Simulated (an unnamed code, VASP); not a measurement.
## GaAs in two plane-wave programs

Wanted: the spread between two codes on one cell, functional and k mesh. The cell is taken from a series of runs on this material, whose earlier steps may have relaxed, scaled, displaced or heated it; both programs get it as it stands.

Program: the unnamed code. Level of theory: plane waves, with VASP 6.6.1 beside it; PBEsol. Results are calculated unless marked as measured.

## (1) Starting point

The cell holds 2 atoms: 1 Ga and 1 As. Its edges and angles: a = 3.991 Å, b = 4.051 Å, c = 24.900 Å, α = 90.0°, β = 90.0°, γ = 119.5°. Vacuum lies along c.

## (2) the unnamed code: zone-centre phonons, PBEsol, pair 1

The unnamed code runs on its PAW soft_1 files.

Second derivatives magnify differences that forces hide, and they need a tight electronic threshold.

Input file input.yaml:

```yaml
crystal:
  lattice:
    - [3.9909098697, 0.0, 0.0]
    - [-1.9954549348, 3.525353918, 0.0]
    - [0.0, 0.0, 24.9]
  atoms:
    - { symbol: Ga, position: [0.3343602788, 0.6687205576, 0.4124033769] }
    - { symbol: As, position: [0.6656397212, 0.3312794424, 0.3908094745] }
  periodic: [true, true, false]
kpoints:
  mp_grid: { grid: [9, 9, 1] }
hamiltonian:
  xc: pbesol
  pseudopotentials: { kind: paw, paw: { folder: soft_1 }, xc_functional: pbe }
scf:
  occupations: { method: fixed }
output:
  eigenvalues: true
phonons:
  method: dfpt
```

Started as:

```console
$ dft run input.yaml --threads 4 --pin off --max-ram 16384MiB --backend cpu --events-out ev --progress --plain --runs-dir out
```

Numbers of over 12 decimals in the logs are rounded to 6 here.

Log:

```text
zone centre: on kpoints.mp_grid the ground state, and the responses unless they are solved on pairs of k-points, stand on 25 of the mesh's 81 k-points, reduced under 2 symmetry operations, with k and −k counted as one. Each operation leaves every solved displacement unchanged or reverses it
Engine: dft, aarch64-unknown-linux-gnu
Pseudopotentials: kind: paw
Pseudopotential: Ga, paw, valence charge 13, recommended cutoff 420 eV (normal), soft_1/Ga.paw
Pseudopotential: As, paw, valence charge 15, recommended cutoff 420 eV (normal), soft_1/As.paw
Functional definition: PBEsol
  exchange = pbesol_x
  correlation = pbesol_c
Crystal: 2 atoms, lattice volume = 350.327 Å³
Basis set: ecut = 420 eV, 6879 PW (Γ), exchange–correlation on 60×60×360 points (8 copies of the dense FFT grid, shifted against one another)
Bands: 18, of which v1, the nominal top of the filled ones, is band 14 counted from 1 (13 counted from 0)
Symmetry: 2 space group operations
k-points: 25 of 81 (time reversal used)
Non-local potential: Ga, projectors of the file, l = 0: 2, l = 1: 2, l = 2: 3, l = 3: 1
Non-local potential: As, projectors of the file, l = 0: 2, l = 1: 2, l = 2: 3, l = 3: 1
PAW form: soft (Blöchl's): semilocal exchange-correlation on the pseudo side does not see the compensation charge
PAW frozen core: Ga, regenerated for the run's functional, and the local potential with it (the file was generated under x = pbe(κ = 0.804, μ = 0.219515), c = pbe(β = 0.066725))
PAW frozen core: As, regenerated for the run's functional, and the local potential with it (the file was generated under x = pbe(κ = 0.804, μ = 0.219515), c = pbe(β = 0.066725))
PAW one-centre angular grid: Ga, 590 points (default); XC on 64 Gauss nodes
PAW one-centre angular grid: As, 590 points (default); XC on 64 Gauss nodes
Initial density: superposition of atomic densities (neutral atoms: chi_scale 0, normalization atom)
Initial wavefunctions: pseudopotential atomic-orbital guess
Functional: x = pbesol(κ = 0.804, μ = 0.123457), c = pbesol(β = 0.046)
SCF iter   1: F=—  HF=-8556.188578 eV  |F-HF|=—  |Δ(HF+E_count)|=         —  Δρ=1.41e-2  dr2=1.17e0  ethr=3.10e-3  ⟨swp⟩=5.4  Hψ=2193  notcnv=0  defer=45
preconditioner: auto → none  [insulator: Δε(μ)=1.154 eV  Ē_g=14.312 eV  n_scr=16 (ndim 8)  ℏωp=8.4 eV  f_vac=0.793  ε∞_Penn≈1.3]
SCF iter   2: F=—  HF=-8556.033762 eV  |F-HF|=—  |Δ(HF+E_count)|=   1.55e-1  Δρ=8.14e-3  dr2=7.89e-1  ethr=3.10e-3  ⟨swp⟩=4.6  Hψ=1136  notcnv=0  defer=49
SCF iter   3: F=—  HF=-8555.918304 eV  |F-HF|=—  |Δ(HF+E_count)|=   1.15e-1  Δρ=4.97e-3  dr2=1.96e-1  ethr=2.82e-3  ⟨swp⟩=3.5  Hψ=855  notcnv=0  defer=50
SCF iter   4: F=—  HF=-8555.888831 eV  |F-HF|=—  |Δ(HF+E_count)|=   2.95e-2  Δρ=2.10e-3  dr2=1.94e-2  ethr=6.99e-4  ⟨swp⟩=2.9  Hψ=724  notcnv=0  defer=50
SCF iter   5: F=—  HF=-8555.885067 eV  |F-HF|=—  |Δ(HF+E_count)|=   3.76e-3  Δρ=6.12e-4  dr2=7.66e-4  ethr=6.91e-5  ⟨swp⟩=3.4  Hψ=821  notcnv=0  defer=49
SCF iter   6: F=—  HF=-8555.885191 eV  |F-HF|=—  |Δ(HF+E_count)|=   1.24e-4  Δρ=1.30e-4  dr2=2.11e-5  ethr=2.73e-6  ⟨swp⟩=2.7  Hψ=969  notcnv=0  defer=50
SCF iter   7: F=—  HF=-8555.885202 eV  |F-HF|=—  |Δ(HF+E_count)|=   1.15e-5  Δρ=4.17e-5  dr2=2.80e-6  ethr=7.52e-8  ⟨swp⟩=2.7  Hψ=844  notcnv=0  defer=49
SCF iter   8: F=—  HF=-8555.885207 eV  |F-HF|=—  |Δ(HF+E_count)|=   4.37e-6  Δρ=4.92e-6  dr2=6.56e-8  ethr=1.00e-8  ⟨swp⟩=2.6  Hψ=785  notcnv=0  defer=45
SCF iter   9: F=—  HF=-8555.885207 eV  |F-HF|=—  |Δ(HF+E_count)|=   4.02e-8  Δρ=1.44e-6  dr2=7.30e-9  ethr=2.34e-10  ⟨swp⟩=2.8  Hψ=992  notcnv=0  defer=44
SCF iter  10: F=—  HF=-8555.885207 eV  |F-HF|=—  |Δ(HF+E_count)|=   5.19e-9  Δρ=3.10e-7  dr2=2.63e-10  ethr=2.61e-11  ⟨swp⟩=2.6  Hψ=841  notcnv=0  defer=44
SCF iter  11: F=-8555.885207 eV  HF=-8555.885207 eV  |F-HF|=2.73e-11  |Δ(HF+E_count)|=  8.00e-11  Δρ=5.18e-8  dr2=1.74e-11  ethr=1.00e-12  ⟨swp⟩=18.5  Hψ=4050  notcnv=0
SCF 1 converged in 11 iterations: F = -8555.885207 eV  dr2 = 1.74e-11
  greatest PAW one-centre occupation: 0.999 electrons in one spin orbital (limit 2), on the As atom at site 1 (counted from 0), in its partial waves of l = 2
DFPT response loops at Γ: preconditioner auto → none (the input reference at scf.mixing.eps_inf says where Resta's filter doesn't serve); β = 0.50; Broyden in place of MSR1
SCF converged after 11 iterations
Free energy (F): -8555.885207 eV
Harris-Foulkes:  -8555.885207 eV  (|F-HF|=2.73e-11)
Internal energy: -8555.885207 eV  (E = F + TS)
E sigma→0 (E₀):  -8555.885207 eV
Fermi energy:    -5.258954 eV
--- Per-component energies (eV) ---
  E_band       = -672.532598
  E_kinetic    = 207.698140
  E_local      = -31729.570012  (includes V_loc(G=0)·N_el)
  E_nonlocal   = -485.621724
  E_hartree    = 15989.438812
  E_xc         = -131.521195
  E_vxc        = -127.913822  (∫ρ·V_xc dr)
  E_paw        = -3920.813431  (= ΣΔE_a)
  E_vpaw       = -516.002316  (= ΣTr[D̂ρ^β])
  E_aug_tail   = -0.000210  (compensation charges beyond the density's cutoff)
  E_ewald      = 11512.675004
  E_core_change = 1.829409  (= ΣΔE_core)
  E_smearing   = -0.000000  (= −TS)
  E_closure    = 0.000000  (closes the sum)
  Σ components = -8555.885207   (vs F -8555.885207, Δ=0.00e0)
--- Band table (eV; the first three rows and the last of 25) ---
  k-point 0: bands = [... 10 lower, -16.4785, -7.7184, -5.5527, -5.3890, -4.2464, -1.7015 (-1.7016°), -0.3519, -0.2640]
  k-point 1: bands = [... 10 lower, -16.3661, -7.8415, -6.5857, -5.6144, -3.1684, -1.5827 (-1.5828°), -0.5124, -0.0323]
  k-point 2: bands = [... 10 lower, -16.0435, -8.9317, -6.8129, -6.0828, -2.6262, -1.6064 (-1.6064°), -0.0657, 0.3778]
  k-point 24: bands = [... 10 lower, -15.2686, -10.5604, -7.7242, -5.9748, -2.6914, -0.5781, 0.0342, 1.0228]
  ° read free of the cell's end (the report's vacuum.weakly_bound_levels)
--- Phonons (Γ-DFPT): 6 representative perturbations + reference, on 25 of 81 k-points (Σ response iterations 19) ---
  k mesh reduced under 2 symmetry operations, with k and −k counted as one. Each operation leaves every solved displacement unchanged or reverses it
  ASR residual: 1.289e-4 → 0.000e0 eV/Å²; symmetrization residual: 1.285e-5 eV/Å²
  ASR residual per site (eV/Å²): 1.27e-4 1.29e-4
  Γ frequencies (cm⁻¹): 0.00 0.00 0.00 135.31 283.07 286.03
  non-analytic LO–TO correction: not included (Born effective charges unavailable; polar crystals: no LO–TO splitting at Γ)
```

Wall time 30 s (4 threads of Arm Neoverse V1, shared host); peak memory 1.1 GiB.

(Continued in part 2 of 3.)

[Lines on the potential files, build, host, timing and source positions are cut from VASP's logs without a mark.]

[Logs are printed without paths, hosts, clocks, repeated set-up lines and the standing remarks that a program may print on its own settings, such as how far it seeks lower states.]

[Hosts, paths, dates, database ids (printed as entryN), source tags and the programs' standing remarks are cut or masked in the printed files.]

[VASP runs that did not converge can be left out without a line of their own.]
